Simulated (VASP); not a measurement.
Computed with PBE GGA, VASP's PBE PAW potentials (set 64) (plane waves; VASP).

Input for VASP

File POSCAR:
```
TiS2
1
    1.5510480729    -2.6864970092    -0.0000000000
    1.5510480729     2.6864970092     0.0000000000
    0.0000000000    -0.0000000000     4.9988075206
Ti S
1 2
Direct
  0.0000000000   0.0000000000   0.0000000000
  0.3333330000   0.6666670000   0.2941733559
  0.6666670000   0.3333330000   0.7058266441
```

### INCAR
```
# general
SYSTEM  = TiS2
PREC    = Accurate
ENCUT   = 500
LREAL   = F
LASPH   = T

# electronic loop
EDIFF   = 1E-6
NELM    = 100
ALGO    = Normal
LMAXMIX = 4

# smearing
ISMEAR  = 1
SIGMA   = 0.1

# functional
GGA     = PE

# ions
IBRION  = 2
NSW     = 40
ISIF    = 3
EDIFFG  = -0.02
PSTRESS = 300

# output
LWAVE   = F
LCHARG  = F
```

### KPOINTS
```
Automatic mesh
0
Gamma
 11 11 6
```

POTCAR, in this order: Ti_sv S (PBE.64 set). Program: vasp_std.

Without a dispersion term in the relaxation, distances and binding between the weakly bound layers, chains or molecules are unreliable, and so is what depends on them.

Q: What does the run give for the energy per atom (σ→0), band gap (on the k-mesh)?

A: 
```
Quantity                                                     Value
------------------------  ----------------------------------------
energy per atom (σ→0)                               -6.265 eV/atom
band gap (on the k-mesh)  none (metal, semimetal or under 0.01 eV)
```

### OSZICAR
```
...
DAV:   9    -0.187944123590E+02    0.33044E-02   -0.88248E-02  3568   0.300E+00    0.653E-01
DAV:  10    -0.187942857197E+02    0.12664E-03   -0.10178E-02  3424   0.938E-01    0.222E-01
DAV:  11    -0.187944576236E+02   -0.17190E-03   -0.11573E-03  3272   0.330E-01    0.120E-01
DAV:  12    -0.187943679949E+02    0.89629E-04   -0.34911E-04  3736   0.157E-01    0.500E-02
DAV:  13    -0.187943730158E+02   -0.50209E-05   -0.11950E-04  3416   0.106E-01    0.270E-02
DAV:  14    -0.187943714723E+02    0.15435E-05   -0.42626E-06  2920   0.222E-02    0.905E-03
DAV:  15    -0.187943717230E+02   -0.25069E-06   -0.29302E-07  1648   0.452E-03
   1 F= -.10993939E+02 E0= -.10993890E+02  d E =-.109939E+02
```

The compound is TiS2 in the 1T layered structure. It was relaxed first under an external pressure of 30 GPa. With PSTRESS set, F and E0 in the last line of OSZICAR include the pressure–volume term, while the energy per atom above leaves it out.
